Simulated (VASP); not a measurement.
Here is the system:

```xyz
4
Lattice="1.7859 -3.0932 0.0000 1.7859 3.0932 0.0000 0.0000 0.0000 5.3043" Properties=species:S:1:pos:R:3 pbc="T T T"
Mn     0.0000     0.0000     2.6521
Mn     0.0000     0.0000     0.0000
As     1.7859     1.0311     1.3261
As     1.7859    -1.0311     3.9782
```
Starting moments (μB, in the order of the record's atoms Mn Mn As As): 2.4 2.4 -0.1 -0.1.

All values below come from PBEsol GGA, VASP's PBE PAW potentials (set 64) (plane waves; VASP). Numerical set-up: 480 eV cut-off, 10×10×6 Γ-centred mesh, first-order Methfessel-Paxton smearing of 0.10 eV, potentials Mn_pv As.

Question: Predict the cell moment, energy per atom (σ→0), pressure, band gap (on the k-mesh) with the smallest direct gap where there is one.

Answer: 
| Property | Result |
|---|---|
| band gap (on the k-mesh) | none (metal, semimetal or under 0.01 eV) |
| cell moment | 4.86 μB |
| energy per atom (σ→0) | -7.632 eV/atom |
| pressure | 1.23 GPa |

Question: Give the moment on each site (PAW-sphere projection).

Answer: 
| site | moment (μB) |
|---|---|
| Mn1 | 2.47 |
| Mn2 | 2.47 |
| As3 | -0.09 |
| As4 | -0.09 |

The absolute energy has meaning only against runs of the same code, potentials and settings.

The compound is MnAs in the NiAs type structure. It was relaxed first, which changed the volume by -14 %.
